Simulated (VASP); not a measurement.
Data:

```
SrVO3
1.0
    3.86375     0.00000     0.00000
    0.00000     3.86375     0.00000
    0.00000     0.00000     3.86375
Sr V O
1 1 3
Direct
  0.00000   0.00000   0.00000
  0.50000   0.50000   0.50000
  0.50000   0.00000   0.50000
  0.00000   0.50000   0.50000
  0.50000   0.50000   0.00000
```

All values below come from PBE GGA, VASP's PBE PAW potentials (set 64) (plane waves; VASP). Run with 600 eV cut-off, 12×12×12 Γ-centred mesh, first-order Methfessel-Paxton smearing of 0.10 eV, potentials Sr_sv V_sv O.

Each row applies one change to this cell, which was relaxed at other settings and keeps the small stress of the first row; at a fixed cut-off the stress holds a Pulay part, so it need not integrate to ΔE exactly. Stress is in GPa, positive when the cell is compressed.

| change | ΔE (meV/atom) | σxx | σyy | σzz | largest shear component, with its sign (GPa) | largest force (eV/Å) |
|---|---|---|---|---|---|---|
| none | 0.0 | -0.25 | -0.25 | -0.25 | 0.00 | 0.000 |
| uniaxial strain of +0.5 % along z | 0.2 | -0.78 | -0.78 | -1.81 | 0.00 | 0.000 |
| uniaxial strain of -0.5 % along z | 0.3 | 0.31 | 0.31 | 1.42 | 0.00 | 0.000 |
| uniaxial strain of +1.0 % along z | 1.0 | -1.32 | -1.32 | -3.28 | 0.00 | 0.000 |
| uniaxial strain of -1.0 % along z | 1.3 | 0.87 | 0.87 | 3.18 | 0.00 | 0.000 |
| uniaxial strain of +1.5 % along z | 2.4 | -1.83 | -1.83 | -4.65 | 0.00 | 0.000 |
| uniaxial strain of -1.5 % along z | 3.0 | 1.45 | 1.45 | 5.03 | 0.00 | 0.000 |
| uniaxial strain of +2.0 % along z | 4.2 | -2.35 | -2.35 | -5.96 | 0.00 | 0.000 |
| uniaxial strain of -2.0 % along z | 5.3 | 2.04 | 2.04 | 6.99 | 0.00 | 0.000 |
| uniaxial strain of +2.5 % along z | 6.4 | -2.86 | -2.86 | -7.19 | 0.00 | 0.000 |
| uniaxial strain of -2.5 % along z | 8.3 | 2.66 | 2.66 | 9.03 | 0.00 | 0.000 |
| uniaxial strain of +3.0 % along z | 9.1 | -3.35 | -3.35 | -8.33 | 0.00 | 0.000 |
| uniaxial strain of -3.0 % along z | 12.1 | 3.28 | 3.28 | 11.19 | 0.00 | 0.000 |

Failed runs are left out, and for metals the shear rows, which the mesh's noise covers.

The compound is SrVO3 in the cubic perovskite structure. The run is not spin-polarised, so no magnetic state was tried. The electron count is odd and the run is not spin-polarised, which forces a metal.
